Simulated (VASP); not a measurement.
# SiBC2 in VASP: further runs

The runs below take SiBC2 through single point, molecular dynamics, with LDA.

All numbers are computed with VASP 6.6.1; they aren't measurements. Logs are shortened: lines on timing, memory, paths and dates and some standing lists are left out, and cuts for length are marked.

## 1. Starting point

The cell holds a slab with vacuum, 4 atoms: a = 3.791 Å, b = 2.723 Å, c = 15.628 Å, α = 90.00°, β = 90.00°, γ = 91.10°.

The cell was built by a generator and needn't be a form met in nature.

## 2. Single point, LDA

Input file INCAR:

```
SYSTEM = SiBC2
PREC     = Accurate       ! precision mode
ENCUT    = 520            ! plane-wave cutoff, eV
EDIFF    = 1E-6           ! SCF threshold, eV
ISMEAR   = 1              ! smearing method
SIGMA    = 0.15           ! smearing width, eV
LREAL    = .FALSE.        ! projectors in reciprocal space
LASPH    = .TRUE.         ! aspherical terms in the spheres
NELM     = 100            ! most SCF steps
ALGO     = Fast           ! electronic algorithm
ISIF     = 2              ! what is computed and relaxed
LWAVE    = .FALSE.        ! write WAVECAR
LCHARG   = .TRUE.         ! write CHGCAR
GGA      = CA             ! functional
LELF     = .TRUE.         ! ELF
LVHAR    = .TRUE.       
NBANDS   = 16             ! bands
```

Input file KPOINTS:

```
regular mesh
0
G
  4 5 1
  0 0 0
```

Input file POSCAR:

```
SiBC2
1.0
    3.7910200000      0.0000000000      0.0000000000
   -0.0524970000      2.7220480000      0.0000000000
    0.0000000000      0.0000000000     15.6282180000
B C Si
1 2 1
Direct
   -0.0092452591      0.4982006195      0.0255922332
    0.9008533789     -0.0120354233      0.0495024449
    0.7425234998      1.0111327941      0.1223799796
    0.3841632121      0.4913884693      0.1385237268
```

Potentials or basis: VASP PAW LDA potentials, release 64 (B, C, Si).

On the command line:

```bash
cat potpaw_LDA.64/B/POTCAR potpaw_LDA.64/C/POTCAR potpaw_LDA.64/Si/POTCAR > POTCAR
mpirun -np 1 vasp_std > vasp.out
```

OUTCAR:

```text
SYSTEM = SiBC2
   PREC = Accurate
   ENCUT = 520
   EDIFF = 1E-6
   ISMEAR = 1
   LREAL = .FALSE.
   LASPH = .TRUE.
   NELM = 100
   ISIF = 2
   GGA = CA

 ion  position               nearest neighbor table
   1  0.991  0.498  0.026-   2 1.43   2 1.47   4 2.31
   2  0.901  0.988  0.050-   3 1.29   1 1.43   1 1.47
   3  0.743  0.011  0.122-   2 1.29   4 1.92   4 1.96
   4  0.384  0.491  0.139-   3 1.92   3 1.96   1 2.31

  Warning from LATTYP: Monoclinic adjustment (A1->A3, A2->A1, A3->A2)!
  LATTYP: Found a simple monoclinic cell.
 ALAT       =     2.7225541775
 B/A-ratio  =     5.7402780555
 C/A-ratio  =     1.3924497927
 COS(beta)  =    -0.0192822609

  Lattice vectors:

 A1 = (  -0.0524970000,   2.7220480000,   0.0000000000)
 A2 = (   0.0000000000,   0.0000000000,  15.6282180000)
 A3 = (   3.7910200000,   0.0000000000,   0.0000000000)

Analysis of symmetry for initial positions (statically):
=====================================================================
 Subroutine PRICEL returns:
 Original cell was already a primitive cell.

 Routine SETGRP: Setting up the symmetry group for a
 simple monoclinic supercell.

 Subroutine GETGRP returns: Found  1 space group operations
 (whereof  1 operations were pure point group operations)
 out of a pool of  4 trial point group operations.

The static configuration has the point symmetry C_1 .

Analysis of symmetry for dynamics (positions and initial velocities):
=====================================================================
 Subroutine PRICEL returns:
 Original cell was already a primitive cell.

 Routine SETGRP: Setting up the symmetry group for a
 simple monoclinic supercell.

 Subroutine GETGRP returns: Found  1 space group operations
 (whereof  1 operations were pure point group operations)
 out of a pool of  4 trial point group operations.

The dynamic configuration has the point symmetry C_1 .

 Subroutine INISYM returns: Found  1 space group operations
 (whereof  1 operations are pure point group operations),
 and found     1 'primitive' translations

----------------------------------------------------------------------------------------

[... 80 lines left out ...]
   ENCUT  =  520.0 eV  38.22 Ry    6.18 a.u.   7.05  5.06 29.06*2*pi/ulx,y,z
   NELM   =    100;   NELMIN=  2; NELMDL= -5     # of ELM steps
   EDIFF  = 0.1E-05   stopping-criterion for ELM
   LREAL  =      F    real-space projection
   EDIFFG = 0.1E-04   stopping-criterion for IOM
   NSW    =      0    number of steps for IOM
   IBRION =     -1    ionic relax: 0-MD 1-quasi-New 2-CG
   NFREE  =      0    steps in history (QN), initial steepest desc. (CG)
   ISIF   =      2    stress and relaxation
   ISYM   =      2    0-nonsym 1-usesym 2-fastsym
   POTIM  = 0.5000    time-step for ionic-motion
   TEBEG  =    0.0;   TEEND  =   0.0 temperature during run
   PSTRESS=    0.0 pullay stress
   NELECT =      15.0000    total number of electrons
   NUPDOWN=      -1.0000    fix difference up-down
   EMIN   =  10.00;   EMAX   =-10.00  energy-range for DOS
   EFERMI =   0.00;   METHOD = LEGACY
   ISMEAR =     1;   SIGMA  =   0.15  broadening in eV -4-tet -1-fermi 0-gaus
   EFERMI_NEDOS =   21; number of points for ismear=-14 and -15
   IALGO  =     68    algorithm
   IMIX   =      4    mixing-type and parameters
     AMIX     =   0.40;   BMIX     =  1.00
     AMIX_MAG =   1.60;   BMIX_MAG =  1.00
  volume/ion in A,a.u.               =      40.32       272.08
  Fermi-wavevector in a.u.,A,eV,Ry     =   0.741740  1.401685  7.485622  0.550178
  Thomas-Fermi vector in A             =   1.836452
   LORBIT       =      0    0 simple, 1 ext, 2 COOP (PROOUT), +10 PAW based schemes
   GGA     = CA    functional components
   LHFCALC =     F    Hartree Fock is set to
   AEXX    =    0.0000 exact exchange contribution
   IVDW    =     0    specifies the selected vdW correction
   LEPSILON=     F    determine dielectric tensor
   LRPA    =     F    only Hartree local field effects (RPA)
 non-spin polarized calculation
 RMM-DIIS sequential band-by-band and
 Methfessel and Paxton  Order N= 1 SIGMA  =   0.15
  energy-cutoff  :      520.00
  volume of cell :      161.27
 maximum number of plane-waves:      4381
   NGX = 15   NGY = 11   NGZ = 59

 number of electron      14.9999998 magnetization

 Free energy of the ion-electron system (eV)
  ---------------------------------------------------
  ext. energy  EPLUGINS =         0.00000000
  ---------------------------------------------------
  free energy    TOTEN  =       -27.57350925 eV

  energy without entropy =      -27.56734869  energy(sigma->0) =      -27.57145573

 E-fermi :  -1.4925     XC(G=0):  -3.6925

 val. band max:       -1.5641028311   @ k =   0.0000   0.4000   0.0000
 cond. band min:      -1.4804023756   @ k =  -0.2500   0.4000   0.0000
 fundamental gap:      0.0837004555
 Fermi energy:        -1.4924635884

 k-point     1 :       0.0000    0.0000    0.0000
  band No.  band energies     occupation
      1     -19.5392      2.00000
      2     -12.6994      2.00000
      3     -10.0524      2.00000
      4      -8.3391      2.00000
      5      -7.9693      2.00000
      6      -4.8556      2.00000
[... 186 lines left out ...]
      3     -11.2881      2.00000
      4      -8.6033      2.00000
      5      -6.8277      2.00000
      6      -6.2124      2.00000
[... 8 lines left out ...]
     15       6.3833      0.00000
     16       7.1559      0.00000

------------------------ aborting loop because EDIFF is reached ----------------------------------------

  FORCE on cell =-STRESS in cart. coord.  units (eV):
  Direction    XX          YY          ZZ          XY          YZ          ZX
  --------------------------------------------------------------------------------------
  -------------------------------------------------------------------------------------
  Total        3.4018495      4.8068678      6.3782442     -0.5545446      0.7324733     -4.5844748
  in kB       33.7959271     47.7541855     63.3651413     -5.5091649      7.2768106    -45.5448065
  external PRESSURE =      48.3050846 kB  Pullay stress =       0.0000000 kB

 VOLUME and BASIS-vectors are now :
 -----------------------------------------------------------------------------
  energy-cutoff  :      520.00
  volume of cell :      161.27
      direct lattice vectors                 reciprocal lattice vectors
     3.791020000  0.000000000  0.000000000     0.263781251  0.005087245  0.000000000
    -0.052497000  2.722048000  0.000000000     0.000000000  0.367370450  0.000000000
     0.000000000  0.000000000 15.628218000     0.000000000  0.000000000  0.063986822

 POSITION                                       TOTAL-FORCE (eV/Angst)
 -----------------------------------------------------------------------------------
      3.72982      1.35613      0.39996         1.449649     -0.976197      0.517954
      3.36329      2.68929      0.77364         2.224262      0.681320     -6.124884
      2.81434      0.03030      1.91258        -4.232411      0.169026      4.755315
      1.43057      1.33758      2.16488         0.558500      0.125851      0.851615
 -----------------------------------------------------------------------------------
    total drift:                                0.000133      0.000077      0.000074

  FREE ENERGIE OF THE ION-ELECTRON SYSTEM (eV)
  ---------------------------------------------------
  free  energy   TOTEN  =       -27.5735092461 eV

  energy  without entropy=      -27.5673486918  energy(sigma->0) =      -27.57145573
```

OSZICAR:

```text
N       E                     dE             d eps       ncg     rms          rms(c)
DAV:   1     0.722050639514E+02    0.72205E+02   -0.49483E+03   352   0.660E+02
DAV:   2    -0.221210299235E+02   -0.94326E+02   -0.84556E+02   528   0.154E+02
DAV:   3    -0.320386282546E+02   -0.99176E+01   -0.96562E+01   456   0.518E+01
[... 15 lines left out ...]
RMM:  19    -0.275734934913E+02   -0.41399E-04   -0.63049E-06   433   0.699E-03    0.868E-04
RMM:  20    -0.275735056130E+02   -0.12122E-04   -0.21943E-06   424   0.418E-03    0.627E-04
RMM:  21    -0.275735076995E+02   -0.20865E-05   -0.48684E-07   371   0.218E-03    0.305E-04
RMM:  22    -0.275735089960E+02   -0.12965E-05   -0.20863E-07   342   0.151E-03    0.695E-05
RMM:  23    -0.275735092461E+02   -0.25012E-06   -0.62112E-08   307   0.113E-03
   1 F= -.27573509E+02 E0= -.27571456E+02  d E =-.616055E-02
```

stdout:

```text
POSCAR found type information on POSCAR B C Si
 POSCAR found :  3 types and       4 ions
 scaLAPACK will be used
 LDA part: xc-table for (Slater(with rela. corr.)+CA(PZ))
 , standard interpolation
 POSCAR, INCAR and KPOINTS ok, starting setup
 FFT: planning ... GRIDC
 FFT: planning ... GRID_SOFT
 FFT: planning ... GRID
 WAVECAR not read
 entering main loop
```

Run time: 65 s. Hardware: 1 thread of AMD EPYC 7R43 (Zen 3), shared host; peak memory 0.17 GiB.

Results:

| Property | Result |
| --- | --- |
| Free energy | -27.5735 eV |
| Largest force | 6.552 eV/Å |
| Band gap on the k mesh | none (metal or under the smearing width) |

Forces on the atoms (eV/Å):
```
B    1.450 -0.976  0.518
C    2.224  0.681 -6.125
C   -4.232  0.169  4.755
Si   0.558  0.126  0.852
```

Caveat: the k mesh is coarse (spacing up to 0.46 Å⁻¹), so the values aren't converged.

## 3. Single point, LDA

Input file INCAR:

```
SYSTEM = SiBC2
  PREC = Accurate
  ENCUT = 520
  EDIFF = 1E-7
  ISMEAR = 1
  SIGMA = 0.15
  LREAL = .False.
  LASPH = .True.
  NELM = 60
  ALGO = Normal
  ISIF = 2
  LWAVE = .False.
  LCHARG = .True.
  GGA = CA
  LELF = .True.
  LVHAR = .True.
  NBANDS = 16
```

Input file KPOINTS:

```
Automatic mesh
0
Gamma
  4 5 1
  0 0 0
```

Input file POSCAR:

```
SiBC2
1.0
    3.7910200000      0.0000000000      0.0000000000
   -0.0524970000      2.7220480000      0.0000000000
    0.0000000000      0.0000000000     15.6282180000
B C Si
1 2 1
Direct
   -0.1197331985      0.4814760798      0.0127748410
    0.9555479066     -0.0160728246      0.0286564342
    0.7665532687      1.0354262673      0.1295523264
    0.3930226131      0.4891629391      0.1493049304
```

Potentials or basis: VASP PAW LDA potentials, release 64 (B, C, Si).

On the command line:

```bash
cat potpaw_LDA.64/B/POTCAR potpaw_LDA.64/C/POTCAR potpaw_LDA.64/Si/POTCAR > POTCAR
mpirun -np 1 vasp_std > vasp.out
```

Wall time 57 s (1 thread of AMD EPYC 7R43 (Zen 3), shared host); peak memory 0.17 GiB.

Results (log left out):

* Free energy: -27.1738 eV
* Largest force: 2.396 eV/Å
* Band gap on the k mesh: none (metal or under the smearing width)

Forces on the atoms (eV/Å):
```
B    1.244 -0.184  0.254
C   -1.864  0.275  1.481
C    0.100 -0.211 -1.494
Si   0.519  0.120 -0.241
```

Levels at points of the mesh, in eV from the Fermi level:
```tsv
k point	band 5	band 6	band 7	band 8	band 9	band 10
(0.00, 0.00, 0.00)	-4.88	-2.60	-1.72	0.51	0.76	3.54
(0.50, 0.00, 0.00)	-5.39	-3.32	-0.25	0.91	3.10	3.98
```

Caveat: the k mesh is coarse (spacing up to 0.46 Å⁻¹), so the values aren't converged.

## 4. Single point, LDA

Input file INCAR:

```
SYSTEM = SiBC2
ALGO     = Fast           ! electronic algorithm
EDIFF    = 1E-6           ! SCF threshold, eV
ENCUT    = 520            ! plane-wave cutoff, eV
GGA      = CA             ! functional
ISIF     = 2              ! what is computed and relaxed
ISMEAR   = 1              ! smearing method
LASPH    = .TRUE.         ! aspherical terms in the spheres
LCHARG   = .TRUE.         ! write CHGCAR
LELF     = .TRUE.         ! ELF
LREAL    = .FALSE.        ! projectors in reciprocal space
LVHAR    = .TRUE.       
LWAVE    = .FALSE.        ! write WAVECAR
NBANDS   = 16             ! bands
NELM     = 60             ! most SCF steps
PREC     = Accurate       ! precision mode
SIGMA    = 0.15           ! smearing width, eV
```

Input file KPOINTS:

```
k-points
0
G
  4 5 1
  0 0 0
```

Input file POSCAR:

```
SiBC2
1.0
    3.7910200000      0.0000000000      0.0000000000
   -0.0524970000      2.7220480000      0.0000000000
    0.0000000000      0.0000000000     15.6282180000
B C Si
1 2 1
Direct
   -0.1427956110      0.4735886362      0.0058600411
    0.9237479304     -0.0182509640      0.0250516086
    0.7758679896      1.0418703124      0.1220064245
    0.4115156848      0.4903745268      0.1567352081
```

On the command line:

```bash
cat potpaw_LDA.64/B/POTCAR potpaw_LDA.64/C/POTCAR potpaw_LDA.64/Si/POTCAR > POTCAR
mpirun -np 1 vasp_std > vasp.out
```

It took 60 s on 1 thread of AMD EPYC 7R43 (Zen 3), shared host; peak memory 0.16 GiB.

Results (log left out):

| Property | Result |
| --- | --- |
| Free energy | -27.3641 eV |
| Largest force | 2.371 eV/Å |
| Band gap on the k mesh | none (metal or under the smearing width) |

Forces in eV/Å, atoms in the order of the input:
```
B    1.250  0.903  0.364
C   -1.768 -0.673  1.430
C   -0.647 -0.326 -1.783
Si   1.165  0.096 -0.011
```

Levels at points of the mesh, in eV from the Fermi level:
```csv
k point,band 3,band 4,band 5,band 6,band 7,band 8,band 9,band 10,band 11,band 12
"(0.00, 0.00, 0.00)",-6.71,-5.50,-4.72,-2.06,-1.88,0.17,0.91,3.12,4.12,4.86
"(0.50, 0.00, 0.00)",-7.99,-5.70,-5.41,-3.67,-0.55,1.07,2.92,4.33,5.24,5.68
```

Caveat: the k mesh is coarse (spacing up to 0.46 Å⁻¹), so the values aren't converged.

## 5. Molecular dynamics, LDA

Input file INCAR:

```
SYSTEM = SiBC2
ALGO = Fast
EDIFF = 1E-5
ENCUT = 520
IBRION = 0
ISIF = 2
ISMEAR = 1
ISYM = 0
LASPH = .TRUE.
LCHARG = .FALSE.
LREAL = .FALSE.
LWAVE = .FALSE.
MDALGO = 2
NBANDS = 16
NELM = 80
NELMIN = 4
NSW = 30
POTIM = 1.5
PREC = Accurate
RANDOM_SEED = 89604 0 0
SIGMA = 0.15
SMASS = 0
TEBEG = 300.0
TEEND = 300.0
```

KPOINTS is that of step 4.

Input file POSCAR:

```
SiBC2
1.0
    3.7910200000      0.0000000000      0.0000000000
   -0.0524970000      2.7220480000      0.0000000000
    0.0000000000      0.0000000000     15.6282180000
B C Si
1 2 1
Direct
    0.1344860000      0.5005970000      0.0426550000
    0.8812780000      0.0036180000      0.0467810000
    0.6363200000      0.9887990000      0.1309920000
    0.3826320000      0.4933230000      0.1294370000
```

On the command line:

```bash
cat potpaw_LDA.64/B/POTCAR potpaw_LDA.64/C/POTCAR potpaw_LDA.64/Si/POTCAR > POTCAR
mpirun -np 1 vasp_std > vasp.out
```

Wall time 5.3 min (1 thread of AMD EPYC 7R43 (Zen 3), shared host); peak memory 0.2 GiB.

The path:
```csv
step,potential energy change (eV),largest force (eV/Å),pressure (GPa),volume (Å³),temperature (K)
1,0.0000,11.7205,6.75,161.27,218
2,-0.0238,11.6154,6.58,161.27,359
3,-0.4157,10.3537,5.88,161.27,1327
4,-1.0237,8.3249,4.88,161.27,2608
5,-1.6321,6.2312,3.92,161.27,3223
6,-2.0893,4.5598,3.25,161.27,2765
7,-2.3735,3.4261,2.90,161.27,1824
8,-2.5364,2.6966,2.75,161.27,1036
9,-2.6302,2.2138,2.73,161.27,558
10,-2.6873,1.8741,2.77,161.27,306
11,-2.7248,1.6178,2.83,161.27,178
12,-2.7515,1.4212,2.91,161.27,112
13,-2.7719,1.2625,2.98,161.27,78
14,-2.7885,1.1337,3.04,161.27,59
15,-2.8027,1.0270,3.11,161.27,48
16,-2.8153,0.9650,3.17,161.27,42
17,-2.8268,0.9454,3.22,161.27,38
18,-2.8375,0.9645,3.28,161.27,35
19,-2.8477,0.9970,3.33,161.27,34
20,-2.8575,1.0288,3.37,161.27,33
21,-2.8671,1.0590,3.42,161.27,33
22,-2.8765,1.0880,3.46,161.27,33
23,-2.8859,1.1151,3.51,161.27,33
24,-2.8954,1.1417,3.55,161.27,34
25,-2.9049,1.1669,3.59,161.27,35
26,-2.9147,1.1911,3.63,161.27,37
27,-2.9248,1.2143,3.66,161.27,39
28,-2.9352,1.2368,3.70,161.27,41
29,-2.9460,1.2582,3.73,161.27,44
30,-2.9572,1.2788,3.76,161.27,47
```

Caveat: the k mesh is coarse (spacing up to 0.46 Å⁻¹), so the values aren't converged.
